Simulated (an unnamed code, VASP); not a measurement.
# Ti9Al44O84 (glassy 29TiO2-71Al2O3 (mol %)) in two plane-wave programs, part 2 of 2

Wanted: the spread between two codes on one cell, functional and k mesh. Of the first pair: The structure shown is the start of the unnamed-code relaxation below; VASP solves that cell, so the two are compared at the walk's first step.

VASP 6.6.1 and the unnamed code.

So far. Step 3 (VASP: single point, PBE, start cell, pair 1): The run ends at a pressure of 5.80 GPa, with forces up to 0.62 eV/Å.

## (6) VASP: single point, PBE, relaxed atoms in a fixed cell, pair 2

Level of this step: PBE, no spin polarisation; plane waves and PAW (Ti_sv, Al, O) (VASP).

The same cell, functional and mesh now go to VASP, with its own data sets.

Input file INCAR:

```
SYSTEM = Ti9Al44O84
PREC = Accurate
ENCUT = 600
EDIFF = 1E-06
NELM = 120
ISMEAR = 0
SIGMA = 0.01
LREAL = Auto
ALGO = Normal
GGA = PE
NBANDS = 467
LASPH = .TRUE.
LORBIT = 11
LWAVE = .FALSE.
LCHARG = .FALSE.
ISIF = 2
GGA_COMPAT = .FALSE.
EFERMI = MIDGAP
```

Input file POSCAR:

```
Ti9Al44O84
1.0
   11.6793500000      0.0409400000      0.0566000000
    0.0409400000     11.4887200000      0.2021600000
    0.0566000000      0.2021600000     11.3844900000
Ti Al O
9 44 84
Direct
    0.3671600000      0.7401300000      0.8339600000
    0.0743700000      0.9131400000      0.3844900000
    0.3948800000      0.2112400000      0.3995800000
    0.8002700000      0.5789700000      0.2060300000
    0.0236200000      0.5055000000      0.6385600000
    0.9991500000      0.8229200000      0.8844700000
    0.5908800000      0.2429100000      0.9791400000
    0.4218400000      0.7934200000      0.3729600000
    0.3714500000      0.3776000000      0.6624700000
    0.3458100000      0.9720000000      0.9813300000
    0.8480000000      0.2932100000      0.2949000000
    0.0043800000      0.4667100000      0.1263500000
    0.8630100000      0.2781000000      0.0546900000
    0.6938100000      0.8312200000      0.2789600000
    0.3951400000      0.9888200000      0.2090800000
    0.1119500000      0.2952100000      0.7584600000
    0.0618500000      0.7247300000      0.1623700000
    0.1561500000      0.3357800000      0.0293400000
    0.8338900000      0.7148600000      0.6902500000
    0.5902000000      0.8953700000      0.7327700000
    0.3620900000      0.2636100000      0.1471500000
    0.2512400000      0.5219500000      0.1975300000
    0.8362400000      0.9156500000      0.5111400000
    0.7661100000      0.0667300000      0.6682600000
    0.1263600000      0.7851400000      0.6629800000
    0.6973400000      0.1058300000      0.1644600000
    0.3438800000      0.2238600000      0.8641500000
    0.3950900000      0.4625500000      0.9508000000
    0.9574000000      0.1363200000      0.4308900000
    0.5383400000      0.6225000000      0.2091400000
[... 101 atom lines left out ...]
    0.0046600000      0.3267300000      0.0540900000
    0.6943800000      0.3443700000      0.3318100000
    0.7333200000      0.8200800000      0.4286200000
    0.7248000000      0.3374600000      0.0184200000
    0.7786600000      0.5575100000      0.3628600000
    0.9009700000      0.7957600000      0.5835900000
```

Input file KPOINTS:

```
Automatic mesh
0
Gamma
1 1 1
0 0 0
```

Potentials, in the order of the species: Ti_sv, Al and O (PBE family, release 64).

Started as:

```
export OMP_NUM_THREADS=3
mpirun -np 1 vasp_gam
```

Log:

```text
[... set-up lines as in an earlier step ...]
 entering main loop
       N       E                     dE             d eps       ncg     rms          rms(c)
DAV:   1     0.978425447173E+04    0.97843E+04   -0.45774E+05   934   0.188E+03
DAV:   2     0.279481424235E+03   -0.95048E+04   -0.88925E+04  1062   0.482E+02
DAV:   3    -0.114153493748E+04   -0.14210E+04   -0.13949E+04  1057   0.195E+02
DAV:   4    -0.123431792787E+04   -0.92783E+02   -0.92354E+02  1316   0.514E+01
[...]
DAV:  18    -0.104334455012E+04   -0.30512E-05   -0.39930E-05  1268   0.159E-02    0.143E-02
DAV:  19    -0.104334455044E+04   -0.32154E-06   -0.17728E-05  1092   0.106E-02    0.690E-03
DAV:  20    -0.104334455052E+04   -0.72923E-07   -0.52245E-06  1028   0.567E-03
   1 F= -.10433446E+04 E0= -.10433446E+04  d E =0.000000E+00
```

OUTCAR, selected parts (step 6):

```text
  Total       29.3254432     35.0744366     24.1505545      1.0052961     -1.8113601     -4.1947454
  in kB       30.7682376     36.8000780     25.3387474      1.0547561     -1.9004779     -4.4011244
  external PRESSURE =      30.9690210 kB  Pullay stress =       0.0000000 kB

 POSITION                                       TOTAL-FORCE (eV/Angst)
[...]
5.46871     10.99883      4.51982         0.028661      0.063646      0.006006
      4.93996      2.63341      0.11056        -0.043330      0.008689     -0.003192
      9.67334      2.21035      2.15278        -0.009510      0.002314     -0.000023
      6.23292      5.17469      8.10876         0.011106     -0.001506      0.001838
      0.41732      9.30453      0.55217         0.034229     -0.024213      0.132851
      1.57974      0.46045      3.41893         0.032121      0.051880     -0.023143
      1.06833      5.43502      5.60639         0.022481     -0.016883     -0.032457
      5.77094     11.38082      7.57515        -0.003422      0.018311      0.002548
      9.25600      6.55535      0.34947         0.007369     -0.021204      0.015349
     11.43394      4.18272      8.05715         0.005708     -0.028473      0.015871
      1.44437      5.09325      2.68043         0.005720     -0.004898      0.006461
      0.56206      0.96821      0.56644         0.012690      0.005957      0.015826
      3.42515      9.06832      8.12497        -0.070175      0.015084     -0.065595
      5.50482      7.74856      8.46714         0.038079     -0.032251     -0.027139
[...]
-----------------------------------------------------------------------------------
    total drift:                               -0.024669     -0.015538      0.010518

  FREE ENERGIE OF THE ION-ELECTRON SYSTEM (eV)
  ---------------------------------------------------
  free  energy   TOTEN  =     -1043.3445505152 eV

  energy  without entropy=    -1043.3445505152  energy(sigma->0) =    -1043.34455052

[... 1 part as in an earlier step ...]

[... 2 further parts left out ...]
[key lines of the parts left out:]
E-fermi :   5.1141
```

The run ends at a pressure of 3.10 GPa, with forces up to 0.16 eV/Å.

## (7) Differences

What differs besides the data sets and the points named for the pairs above, as far as they apply: the cutoff is 420 eV in the unnamed code and 600 eV in VASP (PREC = Accurate, projectors in real space). Total energies have different zeros and are not compared.

Both answers:

| quantity | unnamed code | VASP | difference |
| --- | --- | --- | --- |
| pressure (GPa) | 3.26 | 3.10 | +0.17 |
| gap on the k mesh (eV) | 2.075 | 2.047 | +0.028 |

Forces on 7 of the 137 atoms, those with the largest forces and the largest differences (eV/Å; atoms numbered as in POSCAR):

| atom | unnamed code x, y, z | VASP x, y, z |
| --- | --- | --- |
| Ti3 | 0.015, 0.035, -0.043 | 0.050, 0.087, -0.119 |
| Ti7 | 0.004, -0.012, 0.004 | -0.001, -0.031, 0.112 |
| O69 | 0.003, 0.003, -0.013 | 0.003, 0.003, -0.149 |
| O77 | 0.010, -0.008, 0.024 | 0.034, -0.024, 0.133 |
| O85 | -0.016, 0.006, 0.003 | -0.070, 0.015, -0.066 |
| O89 | -0.003, -0.002, 0.018 | -0.024, -0.075, 0.104 |
| O124 | -0.004, 0.002, -0.003 | -0.103, 0.056, 0.029 |

The forces differ by 23 meV/Å r.m.s., where the r.m.s. force is 0.008 eV/Å in the unnamed code and 0.026 eV/Å in VASP: the atoms lie near their places of rest in the unnamed code, so a percentage would say little (all taken over all components). A gap on the mesh is an upper bound, since the band edges may lie between its points.

## (8) Outcome

```json
{"r.m.s. force difference (single point, PBE, start cell, pair 1)": "25 meV/Å", "r.m.s. force difference (single point, PBE, relaxed atoms in a fixed cell, pair 2)": "23 meV/Å"}
```

The r.m.s. force difference is 25 meV/Å (single point, PBE, start cell, pair 1), beyond the 12 meV/Å picked in this series as the mark of a large difference. What causes the difference of the single point, PBE, start cell, pair 1 pair stays open here. What causes the difference of the single point, PBE, relaxed atoms in a fixed cell, pair 2 pair stays open here. Such differences can come from data sets, numerical settings and the points named under the comparisons, not from the functional's error against experiment.

[Lines on the potential files, build, host, timing and source positions are cut from VASP's logs without a mark.]

[Logs are printed without paths, hosts, clocks, repeated set-up lines and the standing remarks that a program may print on its own settings, such as how far it seeks lower states.]

[Hosts, paths, dates, database ids (printed as entryN), source tags and the programs' standing remarks are cut or masked in the printed files.]

[VASP runs that did not converge can be left out without a line of their own.]
